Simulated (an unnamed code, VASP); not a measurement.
# GaSb: VASP beside the unnamed code, part 2 of 2

Aim: how closely do two programs agree when they are given the same cell, functional and k mesh? The cell is taken from a series of runs on this material, whose earlier steps may have relaxed, scaled, displaced or heated it; both programs get it as it stands.

VASP 6.6.1 and the unnamed code.

So far: Starting point; the unnamed code: zone-centre phonons, LDA.

## Step 3: VASP: zone-centre phonons, LDA

Level of this step: LDA; plane waves and PAW (Ga_d, Sb) (VASP).

The same cell, functional (in two slightly different forms), mesh and smearing now go to VASP, with its own data sets.

Lines of VASP's logs that name or quote its potential files are left out.

INCAR

```
SYSTEM = GaSb
PREC = Accurate
ENCUT = 500
EDIFF = 1E-08
NELM = 120
ISMEAR = 0
SIGMA = 0.02
LREAL = .FALSE.
ALGO = Normal
GGA = PW92
NBANDS = 15
LORBIT = 11
LWAVE = .FALSE.
LCHARG = .FALSE.
ISIF = 2
IBRION = 8
LASPH = .TRUE.
GGA_COMPAT = .FALSE.
NELMDL = -8
KPAR = 2
```

POSCAR

```
GaSb
1.0
    4.4820350365      0.0000000000      0.0000000000
   -2.2410175183      3.8815562022      0.0000000000
    0.0000000000      0.0000000000     25.2000000000
Ga Sb
1 1
Direct
    0.3333333333      0.6666666667      0.4074519782
    0.6666666666      0.3333333334      0.3861988155
```

KPOINTS

```
Automatic mesh
0
Gamma
9 9 1
0 0 0
```

The projector-augmented-wave data sets are Ga_d and Sb (LDA family, release 64).

Launch:

```bash
mpirun -np 2 vasp_std
```

Numbers of over 12 decimals in the logs are rounded to 6 here.

Output:

```text
[banner, memory and clock lines left out]
running    2 mpi-ranks, on    1 nodes
 distrk:  each k-point on    1 cores,    2 groups
 distr:  one band on    1 cores,    1 groups

 POSCAR found type information on POSCAR GaSb
 POSCAR found :  2 types and       2 ions
|                                                                             |
|               ----> ADVICE to this user running VASP <----                  |
|                                                                             |
|     You enforced a specific xc type in the INCAR file but a different       |
|     [... a line on the potential file left out ...]
|     I HOPE YOU KNOW WHAT YOU ARE DOING!                                     |
|                                                                             |

 LDA part: xc-table for (Slater(with rela. corr.)+PW92), standard interpolation
 POSCAR, INCAR and KPOINTS ok, starting setup
 FFT: planning ... GRIDC
 FFT: planning ... GRID_SOFT
 FFT: planning ... GRID
 WAVECAR not read
 entering main loop
       N       E                     dE             d eps       ncg     rms          rms(c)
DAV:   1     0.660596110422E+02    0.66060E+02   -0.64785E+03   456   0.786E+02
DAV:   2    -0.219433222540E+01   -0.68254E+02   -0.66421E+02   445   0.164E+02
DAV:   3    -0.746216185951E+01   -0.52678E+01   -0.52421E+01   465   0.473E+01
DAV:   4    -0.765309220566E+01   -0.19093E+00   -0.19075E+00   485   0.106E+01
DAV:   5    -0.766027427588E+01   -0.71821E-02   -0.71819E-02   553   0.172E+00
DAV:   6    -0.766035284589E+01   -0.78570E-04   -0.78570E-04   505   0.189E-01
DAV:   7    -0.766035710404E+01   -0.42581E-05   -0.42575E-05   573   0.439E-02
DAV:   8    -0.766035716203E+01   -0.57999E-07   -0.57915E-07   522   0.498E-03    0.283E+00
DAV:   9    -0.753375729193E+01    0.12660E+00   -0.19638E-01   452   0.492E+00    0.156E+00
DAV:  10    -0.749820081352E+01    0.35556E-01   -0.88824E-02   465   0.187E+00    0.420E-01
DAV:  12    -0.749608270296E+01   -0.82655E-04   -0.11777E-03   479   0.286E-01    0.438E-02
DAV:  13    -0.749625077304E+01   -0.16807E-03   -0.10851E-04   527   0.819E-02    0.222E-02
DAV:  14    -0.749649315945E+01   -0.24239E-03   -0.21410E-04   458   0.555E-02    0.242E-02
DAV:  15    -0.749685855525E+01   -0.36540E-03   -0.88933E-05   444   0.299E-02    0.109E-02
[...]
DAV:  21    -0.749735211669E+01   -0.84066E-05   -0.23751E-07   472   0.137E-03    0.513E-04
DAV:  22    -0.749735790127E+01   -0.57846E-05   -0.21187E-07   417   0.979E-04    0.171E-04
DAV:  23    -0.749735909121E+01   -0.11899E-05   -0.24883E-08   401   0.460E-04    0.675E-05
DAV:  24    -0.749735953774E+01   -0.44654E-06   -0.86582E-09   387   0.295E-04    0.218E-05
DAV:  25    -0.749735962669E+01   -0.88943E-07   -0.18176E-10   376   0.100E-04    0.257E-05
DAV:  26    -0.749735966628E+01   -0.39598E-07    0.28774E-10   334   0.636E-05    0.157E-05
DAV:  27    -0.749735967982E+01   -0.13540E-07    0.57640E-10   348   0.365E-05    0.569E-06
DAV:  28    -0.749735968190E+01   -0.20746E-08    0.74873E-10   397   0.207E-05
   1 F= -.74973597E+01 E0= -.74972204E+01  d E =-.278612E-03
 Linear response reoptimize wavefunctions to high precision
DAV:   1    -0.749735968435E+01   -0.24511E-08    0.75846E-10   376   0.141E-05
DAV:   2    -0.749735968433E+01    0.15461E-10    0.78040E-10   320   0.723E-06
 Linear response DOF=           4
 Linear response progress:
  Degree of freedom:   1/  4
       N       E                     dE             d eps       ncg     rms          rms(c)
RMM:   1    -0.168851623054E+00   -0.16885E+00   -0.60684E-03  1486   0.790E+00
RMM:   2    -0.167857627240E+00    0.99400E-03   -0.38492E-02  2165   0.138E+00    0.414E-02
RMM:   3    -0.167406832792E+00    0.45079E-03   -0.30711E-03  2358   0.387E-01    0.275E-02
RMM:   4    -0.167311490174E+00    0.95343E-04   -0.65305E-04  2446   0.156E-01    0.141E-02
RMM:   5    -0.167270872492E+00    0.40618E-04   -0.76729E-05  2482   0.542E-02    0.299E-03
RMM:   6    -0.167269366348E+00    0.15061E-05   -0.16344E-05  2511   0.229E-02    0.147E-03
RMM:   7    -0.167272212715E+00   -0.28464E-05   -0.42013E-07  2490   0.109E-02    0.321E-04
RMM:   8    -0.167271034446E+00    0.11783E-05   -0.29282E-06  2559   0.550E-03    0.108E-04
RMM:   9    -0.167270595887E+00    0.43856E-06   -0.23191E-06  2526   0.280E-03    0.825E-05
RMM:  10    -0.167270616850E+00   -0.20963E-07   -0.22402E-07  2555   0.149E-03    0.771E-05
RMM:  11    -0.167270944489E+00   -0.32764E-06   -0.26948E-07  2598   0.808E-04    0.592E-05
RMM:  12    -0.167271137019E+00   -0.19253E-06   -0.61038E-07  2469   0.446E-04    0.122E-05
RMM:  13    -0.167271095605E+00    0.41414E-07    0.59156E-08  2480   0.255E-04    0.392E-05
RMM:  14    -0.167271244308E+00   -0.14870E-06   -0.22591E-08  2493   0.152E-04    0.107E-05
RMM:  15    -0.167271244718E+00   -0.41054E-09    0.78407E-08  2505   0.865E-05    0.101E-05
 first order change of Fermi-energy  -0.17429E-03
 force on displaced ion       1 direction 1 :  -7.309   0.000  -0.000
 Linear response progress:
  Degree of freedom:   2/  4
       N       E                     dE             d eps       ncg     rms          rms(c)
RMM:   1    -0.172527511310E+00   -0.17253E+00    0.22824E-01   439   0.879E+00
RMM:   2    -0.174368485183E+00   -0.18410E-02   -0.18970E-02   599   0.113E+00    0.376E-02
RMM:   3    -0.174852970054E+00   -0.48448E-03   -0.35991E-03   661   0.456E-01    0.225E-02
RMM:   4    -0.174842901919E+00    0.10068E-04   -0.10667E-03   686   0.217E-01    0.873E-03
RMM:   5    -0.174852612612E+00   -0.97107E-05   -0.18229E-04   725   0.816E-02    0.452E-03
RMM:   6    -0.174862772561E+00   -0.10160E-04   -0.20584E-05   715   0.314E-02    0.151E-03
RMM:   7    -0.174868172012E+00   -0.53995E-05   -0.79979E-06   729   0.158E-02    0.876E-04
RMM:   8    -0.174870735541E+00   -0.25635E-05   -0.23676E-06   715   0.762E-03    0.520E-04
RMM:   9    -0.174874565434E+00   -0.38299E-05   -0.66142E-07   732   0.367E-03    0.298E-04
RMM:  10    -0.174874899026E+00   -0.33359E-06   -0.36224E-07   699   0.201E-03    0.214E-04
RMM:  11    -0.174876965412E+00   -0.20664E-05   -0.31659E-07   735   0.139E-03    0.143E-04
RMM:  12    -0.174877049488E+00   -0.84076E-07   -0.80449E-08   696   0.653E-04    0.721E-05
RMM:  13    -0.174877260453E+00   -0.21096E-06   -0.48323E-08   697   0.436E-04    0.734E-05
RMM:  14    -0.174877100529E+00    0.15992E-06   -0.12058E-08   683   0.229E-04    0.339E-05
RMM:  15    -0.174877213979E+00   -0.11345E-06   -0.34009E-09   714   0.131E-04    0.127E-05
RMM:  16    -0.174877337020E+00   -0.12304E-06   -0.12225E-09   658   0.897E-05    0.853E-06
RMM:  17    -0.174877285251E+00    0.51769E-07   -0.13969E-10   665   0.616E-05    0.752E-06
RMM:  18    -0.174877284823E+00    0.42815E-09   -0.72591E-11   751   0.246E-05    0.179E-06
 first order change of Fermi-energy  -0.13884E+00
 force on displaced ion       1 direction 3 :   0.000  -0.000  -2.028
 Linear response progress:
  Degree of freedom:   3/  4
       N       E                     dE             d eps       ncg     rms          rms(c)
RMM:   1    -0.304881458598E-01   -0.30488E-01    0.49497E-04  2443   0.132E+00
RMM:   2    -0.265831289506E-01    0.39050E-02   -0.35723E-03  2250   0.380E-01    0.666E-02
RMM:   3    -0.266618114522E-01   -0.78683E-04   -0.27599E-04  2519   0.110E-01    0.335E-02
RMM:   4    -0.266955371659E-01   -0.33726E-04   -0.32396E-05  2429   0.419E-02    0.841E-03
RMM:   5    -0.267153692141E-01   -0.19832E-04   -0.62005E-06  2655   0.169E-02    0.265E-03
RMM:   6    -0.267091530901E-01    0.62161E-05   -0.74918E-07  2521   0.599E-03    0.917E-04
RMM:   7    -0.267096494465E-01   -0.49636E-06   -0.15393E-07  2617   0.219E-03    0.370E-04
RMM:   8    -0.267098074087E-01   -0.15796E-06   -0.32098E-08  2544   0.870E-04    0.650E-05
RMM:   9    -0.267099786661E-01   -0.17126E-06   -0.11115E-08  2677   0.340E-04    0.227E-05
RMM:  10    -0.267099775676E-01    0.10985E-08    0.24824E-09  2552   0.140E-04    0.486E-06
 first order change of Fermi-energy   0.18039E-03
 force on displaced ion       2 direction 1 :  -7.234   0.001   0.000
 Linear response progress:
  Degree of freedom:   4/  4
       N       E                     dE             d eps       ncg     rms          rms(c)
RMM:   1    -0.421677303820E-01   -0.42168E-01    0.32885E-02   680   0.109E+00
RMM:   2    -0.424027645049E-01   -0.23503E-03   -0.22708E-03   668   0.256E-01    0.368E-02
RMM:   3    -0.423752160921E-01    0.27548E-04   -0.17425E-04   703   0.821E-02    0.176E-02
RMM:   4    -0.423426630934E-01    0.32553E-04   -0.30373E-05   731   0.353E-02    0.688E-03
RMM:   5    -0.423292085629E-01    0.13455E-04   -0.54703E-06   757   0.139E-02    0.311E-03
RMM:   6    -0.423223788387E-01    0.68297E-05   -0.11966E-06   729   0.616E-03    0.909E-04
RMM:   7    -0.423216720062E-01    0.70683E-06   -0.21969E-07   762   0.258E-03    0.611E-04
RMM:   8    -0.423220574153E-01   -0.38541E-06   -0.18952E-07   751   0.153E-03    0.287E-04
RMM:   9    -0.423220591512E-01   -0.17359E-08   -0.74820E-08   700   0.889E-04    0.231E-04
 first order change of Fermi-energy   0.19380E+00
 force on displaced ion       2 direction 3 :   0.000  -0.000  -1.956
 Linear response finished
```

Hardware: 2 MPI ranks of Intel Xeon Platinum 8375C at 2.90GHz (Ice Lake), shared host.

From OUTCAR (step 3):

```text
ion  position               nearest neighbor table
   1  0.333  0.667  0.407-   2 2.64   2 2.64   2 2.64
   2  0.667  0.333  0.386-   1 2.64   1 2.64   1 2.64

  LATTYP: Found a hexagonal cell.
 ALAT       =     4.4820350365
 C/A-ratio  =     5.6224460083

 Subroutine GETGRP returns: Found  6 space group operations
 (whereof  6 operations were pure point group operations)

The static configuration has the point symmetry C_3v.

 Found     12 irreducible k-points:

   k-points           NKPTS =     12   k-points in BZ     NKDIM =     12   number of bands    NBANDS=     15

   dimension x,y,z NGX =    36 NGY =   36 NGZ =  192
   dimension x,y,z NGXF=    72 NGYF=   72 NGZF=  384

   ENCUT  =  500.0 eV  36.75 Ry    6.06 a.u.   8.17  8.17 45.95*2*pi/ulx,y,z

   NELECT =      18.0000    total number of electrons

 k-points in reciprocal lattice and weights: Automatic mesh
   0.00000000  0.00000000  0.00000000       0.012
   0.11111111 -0.00000000  0.00000000       0.074
   0.22222222  0.00000000  0.00000000       0.074
   0.33333333  0.00000000  0.00000000       0.074
   0.44444444  0.00000000  0.00000000       0.074
   0.11111111  0.11111111  0.00000000       0.074
   0.22222222  0.11111111  0.00000000       0.148
   0.33333333  0.11111111  0.00000000       0.148
   0.44444444  0.11111111  0.00000000       0.074
   0.22222222  0.22222222  0.00000000       0.074
   0.33333333  0.22222222  0.00000000       0.148
   0.33333333  0.33333333  0.00000000       0.025

 average (electrostatic) potential at core
       1 -75.2271       2 -96.7904

  Total       -2.2955723     -2.2955723     -0.0015679      0.0000000     -0.0000000      0.0000000
  in kB       -8.3891872     -8.3891872     -0.0057298      0.0000000     -0.0000000      0.0000000
  external PRESSURE =      -5.5947014 kB  Pullay stress =       0.0000000 kB

  energy-cutoff  :      500.00
  volume of cell :      438.41
      direct lattice vectors                 reciprocal lattice vectors
     4.482035037  0.000000000  0.000000000     0.223112937  0.128814314  0.000000000
    -2.241017518  3.881556202  0.000000000     0.000000000  0.257628628  0.000000000
     0.000000000  0.000000000 25.200000000     0.000000000  0.000000000  0.039682540

 POSITION                                       TOTAL-FORCE (eV/Angst)
 -----------------------------------------------------------------------------------
     -0.00000      2.58770     10.26779        -0.000000     -0.000000      0.003105
      2.24102      1.29385      9.73221         0.000000      0.000000     -0.003105
 -----------------------------------------------------------------------------------
    total drift:                                0.000000     -0.000000      0.000423

 Eigenvectors and eigenvalues of the dynamical matrix
 ----------------------------------------------------

   1 f  =    6.335697 THz    39.808356 2PiTHz  211.336093 cm-1    26.202324 meV
             X         Y         Z           dx          dy          dz
     -0.000000  2.587704 10.267790     0.752180   -0.269173    0.000000
      2.241018  1.293852  9.732210    -0.566306    0.202656    0.000000

   2 f  =    6.335697 THz    39.808356 2PiTHz  211.336093 cm-1    26.202324 meV
             X         Y         Z           dx          dy          dz
     -0.000000  2.587704 10.267790     0.269173    0.752180    0.000000
      2.241018  1.293852  9.732210    -0.202656   -0.566306    0.000000

   3 f  =    3.322050 THz    20.873058 2PiTHz  110.811675 cm-1    13.738890 meV
             X         Y         Z           dx          dy          dz
     -0.000000  2.587704 10.267790    -0.000000    0.000000    0.802645
      2.241018  1.293852  9.732210    -0.000000    0.000000   -0.596457

   4 f/i=    0.015603 THz     0.098039 2PiTHz    0.520472 cm-1     0.064530 meV
             X         Y         Z           dx          dy          dz
     -0.000000  2.587704 10.267790    -0.293694   -0.524896   -0.000000
      2.241018  1.293852  9.732210    -0.390091   -0.697178    0.000000

   5 f/i=    0.015603 THz     0.098039 2PiTHz    0.520472 cm-1     0.064530 meV
             X         Y         Z           dx          dy          dz
     -0.000000  2.587704 10.267790     0.524896   -0.293694    0.000000
      2.241018  1.293852  9.732210     0.697178   -0.390091    0.000000

   6 f/i=    0.028997 THz     0.182192 2PiTHz    0.967228 cm-1     0.119921 meV
             X         Y         Z           dx          dy          dz
     -0.000000  2.587704 10.267790     0.000000    0.000000   -0.596457
      2.241018  1.293852  9.732210     0.000000    0.000000   -0.802645

 ELASTIC MODULI CONTR FROM IONIC RELAXATION (kBar)
 Direction    XX          YY          ZZ          XY          YZ          ZX
 --------------------------------------------------------------------------------
 XX         -13.0443     11.0765     -0.9124      0.0000     -7.0385      0.0000
 YY          11.0765    -13.0443     -0.9124      0.0000      7.0385     -0.0000
 ZZ          -0.9124     -0.9124     -0.8462      0.0000     -0.0000     -0.0000
 XY           0.0000      0.0000      0.0000    -12.0604     -0.0000    -10.6769
 YZ          -7.0385      7.0385     -0.0000     -0.0000     -4.1077      0.0000
 ZX           0.0000     -0.0000     -0.0000    -10.6769      0.0000     -9.4522
 --------------------------------------------------------------------------------
```

## Step 4: Comparison

Known differences besides the potentials themselves: the unnamed code cuts the interaction across the vacuum, VASP repeats the sheet without a dipole correction; the data sets hold 28 valence electrons in the unnamed code (on its PAW soft_1 files) and 18 in VASP; the cutoff is 420 eV in the unnamed code and 500 eV in VASP; VASP's log shows a relativistic correction to its local exchange, the unnamed code's none. Total energies have different zeros and are not compared.

The two programs side by side:

```tsv
quantity	unnamed code	VASP	difference
optical mode 1 (cm⁻¹)	110.9	110.8	+0.12 %
optical mode 2 to 3 (cm⁻¹)	208.7	211.3	-1.25 %
```

Modes are paired by rising frequency, not by their patterns, so a pair may set unlike modes beside each other; they are those without the splitting of longitudinal modes. Where the cell holds vacuum, a pressure given here is an average over it and none of the material.

## Step 5: Results

| Property | Result |
| --- | --- |
| r.m.s. difference of the optical zone-centre modes, each program's sorted by frequency (zone-centre phonons, LDA) | 2.2 cm⁻¹ |
| difference in optical mode 2 to 3 (zone-centre phonons, LDA) | -1.3 % |

The r.m.s. difference of the optical zone-centre modes, each program's sorted by frequency is 2.2 cm⁻¹ (zone-centre phonons, LDA). The data sets hold unlike numbers of valence electrons (28 in the unnamed code and 18 in VASP), so part of the differences may come from the potentials. Among the rows given in per cent, the largest difference of the zone-centre phonons, LDA pair is in optical mode 2 to 3, -1.3 %. How closely two codes agree says nothing of how well the functional describes the real material.

[Lines on the potential files, build, host, timing and source positions are cut from VASP's logs without a mark.]

[Logs are printed without paths, hosts, clocks, repeated set-up lines and the standing remarks that a program may print on its own settings, such as how far it seeks lower states.]

[Hosts, paths, dates, database ids (printed as entryN), source tags and the programs' standing remarks are cut or masked in the printed files.]

[VASP runs that did not converge can be left out without a line of their own.]
